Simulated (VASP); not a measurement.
# YSi2Au2 (I4/mmm) in VASP: single point with r2SCAN

Aim: the single point of YSi2Au2 with r2SCAN.

Everything below comes from runs of VASP 6.6.1. Logs are shortened: lines on timing, memory, paths and dates and some standing lists are left out, and cuts for length are marked.

## (1) The cell of the first run

The structure is tetragonal, space group I4/mmm (No. 139). Conventional cell: a = 4.250 Å, b = 4.250 Å, c = 10.176 Å, α = 90.00°, β = 90.00°, γ = 90.00°. Au (site symmetry -4m2) has 4 Si at 2.54 Å and 4 Au at 3.01 Å and 4 Y at 3.31 Å within 3.4 Å. Within 4.3 Å of Y (site symmetry 4/mmm) lie 10 Si at 3.22 to 3.94 Å and 8 Au at 3.31 Å and 4 Y at 4.25 Å. Si (site symmetry 4mm) has 1 Si at 2.29 Å and 4 Au at 2.54 Å within 3.0 Å.

## (2) Single point, r2SCAN

File POSCAR:

```
YSi2Au2
1.0
    0.0000000000      4.2503358748      0.0000000000
    4.2503358748      0.0000000000      0.0000000000
    2.1251679374      2.1251679374     -5.0877624321
Au Y Si
2 1 2
Direct
    0.7500000000      0.2500000000      0.5000000000
    0.2500000000      0.7500000000      0.5000000000
    0.0000000000      0.0000000000      0.0000000000
    0.3873699818      0.3873699818      0.2252600365
    0.6126300182      0.6126300182      0.7747399635
```

File INCAR.step1:

```
SYSTEM = YSi2Au2
  PREC = Accurate
  ENCUT = 520
  ISMEAR = -1
  SIGMA = 0.1
  LREAL = .False.
  LASPH = .True.
  NELM = 60
  NBANDS = 28
  GGA = PE
  ALGO = Normal
  EDIFF = 1E-4
  LWAVE = .True.
  LCHARG = .False.
```

File INCAR.step2:

```
SYSTEM = YSi2Au2
  PREC = Accurate
  ENCUT = 520
  EDIFF = 1E-6
  ISMEAR = -1
  SIGMA = 0.1
  LREAL = .False.
  LASPH = .True.
  NELM = 60
  ALGO = Normal
  ISIF = 2
  LWAVE = .False.
  LCHARG = .False.
  METAGGA = R2SCAN
  LMIXTAU = .True.
  NBANDS = 28
  ISTART = 1
```

File KPOINTS:

```
Automatic mesh
0
Gamma
  7 7 7
  0 0 0
```

Potentials or basis: VASP PAW PBE potentials, release 64 (Au, Y_sv, Si).

Started as:

```console
cat potpaw_PBE.64/Au/POTCAR potpaw_PBE.64/Y_sv/POTCAR potpaw_PBE.64/Si/POTCAR > POTCAR
cp INCAR.step1 INCAR
mpirun -np 1 vasp_std > vasp.out
cp INCAR.step2 INCAR
mpirun -np 1 vasp_std > vasp.out
```

OUTCAR:

```text
SYSTEM = YSi2Au2
   PREC = Accurate
   ENCUT = 520
   EDIFF = 1E-6
   ISMEAR = -1
   LREAL = .False.
   LASPH = .True.
   NELM = 60
   ISIF = 2
   METAGGA = R2SCAN
   ISTART = 1

 ion  position               nearest neighbor table
   1  0.750  0.250  0.500-   4 2.54   5 2.54   4 2.54   5 2.54   2 3.01   2 3.01   2 3.01   2 3.01
                             3 3.31   3 3.31   3 3.31   3 3.31
   2  0.250  0.750  0.500-   4 2.54   5 2.54   4 2.54   5 2.54   1 3.01   1 3.01   1 3.01   1 3.01
                             3 3.31   3 3.31   3 3.31   3 3.31
   3  0.000  0.000  0.000-   5 3.22   4 3.22   5 3.22   4 3.22   4 3.22   5 3.22   5 3.22   4 3.22
                             1 3.31   2 3.31   2 3.31   1 3.31   2 3.31   1 3.31   2 3.31   1 3.31
   4  0.387  0.387  0.225-   5 2.29   2 2.54   1 2.54   2 2.54   1 2.54   3 3.22   3 3.22   3 3.22
                             3 3.22
   5  0.613  0.613  0.775-   4 2.29   2 2.54   1 2.54   1 2.54   2 2.54   3 3.22   3 3.22   3 3.22
                             3 3.22

  LATTYP: Found a body centered tetragonal cell.
 ALAT       =     4.2503358748
 C/A-ratio  =     2.3940519441

  Lattice vectors:

 A1 = (  -2.1251679374,   2.1251679374,   5.0877624321)
 A2 = (   2.1251679374,  -2.1251679374,   5.0877624321)
 A3 = (   2.1251679374,   2.1251679374,  -5.0877624321)

Analysis of symmetry for initial positions (statically):
=====================================================================
 Subroutine PRICEL returns:
 Original cell was already a primitive cell.

 Routine SETGRP: Setting up the symmetry group for a
 body centered tetragonal supercell.

 Subroutine GETGRP returns: Found 16 space group operations
 (whereof 16 operations were pure point group operations)
 out of a pool of 16 trial point group operations.

The static configuration has the point symmetry D_4h.

Analysis of symmetry for dynamics (positions and initial velocities):
=====================================================================
 Subroutine PRICEL returns:
 Original cell was already a primitive cell.

 Routine SETGRP: Setting up the symmetry group for a
 body centered tetragonal supercell.

 Subroutine GETGRP returns: Found 16 space group operations
 (whereof 16 operations were pure point group operations)
 out of a pool of 16 trial point group operations.

The dynamic configuration has the point symmetry D_4h.

 Subroutine INISYM returns: Found 16 space group operations
 (whereof 16 operations are pure point group operations),
 and found     1 'primitive' translations

----------------------------------------------------------------------------------------

                                     Primitive cell

  volume of cell :      91.9122

  direct lattice vectors                    reciprocal lattice vectors
     0.000000000  4.250335875  0.000000000     0.000000000  0.235275524  0.098275029
     4.250335875  0.000000000  0.000000000     0.235275524  0.000000000  0.098275029
     2.125167937  2.125167937 -5.087762432     0.000000000  0.000000000 -0.196550058

  length of vectors
     4.250335875  4.250335875  5.909145800     0.254975594  0.254975594  0.196550058

  position of ions in fractional coordinates (direct lattice)
     0.750000000  0.250000000  0.500000000
     0.250000000  0.750000000  0.500000000
     0.000000000  0.000000000  0.000000000
     0.387369982  0.387369982  0.225260037
     0.612630018  0.612630018  0.774739963

  ion indices of the primitive-cell ions
   primitive index   ion index
                 1           1
                 2           2
                 3           3
                 4           4
                 5           5

----------------------------------------------------------------------------------------

 KPOINTS: Automatic mesh

Automatic generation of k-mesh.
 Grid dimensions read from file:
 generate k-points for:    7    7    7

 Generating k-lattice:

  Cartesian coordinates                     Fractional coordinates (reciprocal lattice)
     0.000000000  0.033610789  0.014039290     0.142857143  0.000000000 -0.000000000
     0.033610789  0.000000000  0.014039290     0.000000000  0.142857143 -0.000000000
     0.000000000  0.000000000 -0.028078580     0.000000000  0.000000000  0.142857143

  Length of vectors
     0.036425085  0.036425085  0.028078580

  Shift w.r.t. Gamma in fractional coordinates (k-lattice)
     0.000000000  0.000000000  0.000000000

 Subroutine IBZKPT returns following result:
 ===========================================

 Found     40 irreducible k-points:

 Following reciprocal coordinates:
            Coordinates               Weight
  0.000000  0.000000  0.000000      1.000000
  0.142857  0.000000 -0.000000      8.000000
  0.285714  0.000000  0.000000      8.000000
  0.428571  0.000000 -0.000000      8.000000
  0.142857  0.142857 -0.000000      8.000000
  0.285714  0.142857 -0.000000     16.000000
[... 16 lines left out ...]
  0.285714  0.285714  0.142857      8.000000
  0.428571  0.285714  0.142857     16.000000
 [... further k-points ...]
   k-points           NKPTS =     40   k-points in BZ     NKDIM =     40   number of bands    NBANDS=     28
   number of dos      NEDOS =    301   number of ions     NIONS =      5
   total plane-waves  NPLWV =  49152
   dimension x,y,z NGX =    32 NGY =   32 NGZ =   48
   dimension x,y,z NGXF=    64 NGYF=   64 NGZF=   96
   ions per type =               2   1   2
   NGX,Y,Z   is equivalent  to a cutoff of  12.52, 12.52, 13.50 a.u.
   NGXF,Y,Z  is equivalent  to a cutoff of  25.03, 25.03, 27.01 a.u.
 SYSTEM =  YSi2Au2
   PREC   = accura    normal or accurate (medium, high low for compatibility)
   ISTART =      1    job   : 0-new  1-cont  2-samecut
   ICHARG =      0    charge: 1-file 2-atom 10-const
   ISPIN  =      1    spin polarized calculation?
   LNONCOLLINEAR =      F non collinear calculations
   LSORBIT =      F    spin-orbit coupling
   LASPH  =      T    aspherical Exc in radial PAW
   ENCUT  =  520.0 eV  38.22 Ry    6.18 a.u.   7.90  7.90 10.99*2*pi/ulx,y,z
   NELM   =     60;   NELMIN=  2; NELMDL=  0     # of ELM steps
   EDIFF  = 0.1E-05   stopping-criterion for ELM
   LREAL  =      F    real-space projection
   EDIFFG = 0.1E-04   stopping-criterion for IOM
   NSW    =      0    number of steps for IOM
   IBRION =     -1    ionic relax: 0-MD 1-quasi-New 2-CG
   NFREE  =      0    steps in history (QN), initial steepest desc. (CG)
   ISIF   =      2    stress and relaxation
   ISYM   =      2    0-nonsym 1-usesym 2-fastsym
   POTIM  = 0.5000    time-step for ionic-motion
   TEBEG  =    0.0;   TEEND  =   0.0 temperature during run
   PSTRESS=    0.0 pullay stress
   NELECT =      41.0000    total number of electrons
   NUPDOWN=      -1.0000    fix difference up-down
   EMIN   =  10.00;   EMAX   =-10.00  energy-range for DOS
   EFERMI =   0.00;   METHOD = LEGACY
   ISMEAR =    -1;   SIGMA  =   0.10  broadening in eV -4-tet -1-fermi 0-gaus
   EFERMI_NEDOS =   21; number of points for ismear=-14 and -15
   IALGO  =     38    algorithm
   IMIX   =      4    mixing-type and parameters
     AMIX     =   0.40;   BMIX     =  1.00
     AMIX_MAG =   1.60;   BMIX_MAG =  1.00
  volume/ion in A,a.u.               =      18.38       124.05
  Fermi-wavevector in a.u.,A,eV,Ry     =   1.250869  2.363799 21.288657  1.564672
  Thomas-Fermi vector in A             =   2.384843
   LORBIT       =      0    0 simple, 1 ext, 2 COOP (PROOUT), +10 PAW based schemes
   METAGGA = R2SCAN    functional components
   LHFCALC =     F    Hartree Fock is set to
   AEXX    =    0.0000 exact exchange contribution
   IVDW    =     0    specifies the selected vdW correction
   LEPSILON=     F    determine dielectric tensor
   LRPA    =     F    only Hartree local field effects (RPA)
 non-spin polarized calculation
  energy-cutoff  :      520.00
  volume of cell :       91.91
 maximum number of plane-waves:      2489
   NGX = 15   NGY = 15   NGZ = 21

 number of electron      40.9999993 magnetization

 Free energy of the ion-electron system (eV)
  ---------------------------------------------------
  ext. energy  EPLUGINS =         0.00000000
  ---------------------------------------------------
  free energy    TOTEN  =      -142.05773155 eV

  energy without entropy =     -142.01818772  energy(sigma->0) =     -142.03795963

 E-fermi :   8.3872     XC(G=0): -12.0890

 val. band max:        8.2921059081   @ k =  -0.1429   0.0000   0.2857
 cond. band min:       8.4187173835   @ k =   0.2857   0.0000   0.0000
 fundamental gap:      0.1266114754
 Fermi energy:         8.3872194697

 k-point     1 :       0.0000    0.0000    0.0000
  band No.  band energies     occupation
      1     -36.5282      2.00000
      2     -15.8767      2.00000
      3     -15.8202      2.00000
      4     -15.8202      2.00000
      5      -4.0539      2.00000
      6      -0.9729      2.00000
[... 20 lines left out ...]
     27      12.9323      0.00000
     28      12.9323      0.00000

 k-point     2 :       0.1429    0.0000   -0.0000
  band No.  band energies     occupation
      1     -36.5277      2.00000
      2     -15.8761      2.00000
      3     -15.8336      2.00000
      4     -15.8186      2.00000
      5      -3.8516      2.00000
      6      -0.9735      2.00000
[... 20 lines left out ...]
     27      12.1045      0.00000
     28      12.7333      0.00000

 k-point     3 :       0.2857    0.0000    0.0000
  band No.  band energies     occupation
      1     -36.5266      2.00000
      2     -15.8750      2.00000
      3     -15.8632      2.00000
      4     -15.8150      2.00000
      5      -3.3100      2.00000
      6      -1.0244      2.00000
[... 616 lines left out ...]
      3     -15.8584      2.00000
      4     -15.8530      2.00000
      5      -2.8684      2.00000
      6      -0.7707      2.00000
[... 20 lines left out ...]
     27      12.0746      0.00000
     28      13.3406      0.00000

 k-point    24 :       0.4286    0.2857    0.1429
  band No.  band energies     occupation
      1     -36.5243      2.00000
      2     -15.8784      2.00000
      3     -15.8687      2.00000
      4     -15.8514      2.00000
      5      -2.4905      2.00000
      6      -0.8201      2.00000
[... 20 lines left out ...]
     27      12.4748      0.00000
     28      13.4471      0.00000

 [... further k-points ...]

------------------------ aborting loop because EDIFF is reached ----------------------------------------

  FORCE on cell =-STRESS in cart. coord.  units (eV):
  Direction    XX          YY          ZZ          XY          YZ          ZX
  --------------------------------------------------------------------------------------
  -------------------------------------------------------------------------------------
  Total       -0.0394679     -0.0394679     -0.0546778      0.0000000      0.0000000      0.0000000
  in kB       -0.6879889     -0.6879889     -0.9531215      0.0000000      0.0000000      0.0000000
  external PRESSURE =      -0.7763664 kB  Pullay stress =       0.0000000 kB

 VOLUME and BASIS-vectors are now :
 -----------------------------------------------------------------------------
  energy-cutoff  :      520.00
  volume of cell :       91.91
      direct lattice vectors                 reciprocal lattice vectors
     0.000000000  4.250335875  0.000000000     0.000000000  0.235275524  0.098275029
     4.250335875  0.000000000  0.000000000     0.235275524  0.000000000  0.098275029
     2.125167937  2.125167937 -5.087762432     0.000000000  0.000000000 -0.196550058

 POSITION                                       TOTAL-FORCE (eV/Angst)
 -----------------------------------------------------------------------------------
      2.12517      4.25034     -2.54388         0.000000     -0.000000      0.000000
      4.25034      2.12517     -2.54388        -0.000000     -0.000000      0.000000
      0.00000      0.00000      0.00000         0.000000      0.000000      0.000000
      2.12517      2.12517     -1.14607        -0.000000     -0.000000      0.030771
      4.25034      4.25034     -3.94169         0.000000      0.000000     -0.030771
 -----------------------------------------------------------------------------------
    total drift:                               -0.000000     -0.000000     -0.000000

  FREE ENERGIE OF THE ION-ELECTRON SYSTEM (eV)
  ---------------------------------------------------
  free  energy   TOTEN  =      -142.0577315458 eV

  energy  without entropy=     -142.0181877159  energy(sigma->0) =     -142.03795963
```

Run time: 4 min. Hardware: 1 thread of Intel Xeon Platinum 8488C (Sapphire Rapids), shared host; peak memory 0.31 GiB.

Results:

```
Free energy            : -142.0577 eV
Pressure               : -0.1 GPa
Largest force          : 0.031 eV/Å
Band gap on the k mesh : zero (an odd number of electrons rules out a gap without spin polarisation)
```

Forces in eV/Å, atoms in the order of the input:
```
Au   0.000  0.000  0.000
Au   0.000  0.000  0.000
Y    0.000  0.000  0.000
Si   0.000  0.000  0.031
Si   0.000  0.000 -0.031
```

Caveat: the PAW data sets were made with another functional, which shifts forces and pressure a little; spin-orbit coupling is left out, which moves the levels of the heavy elements.
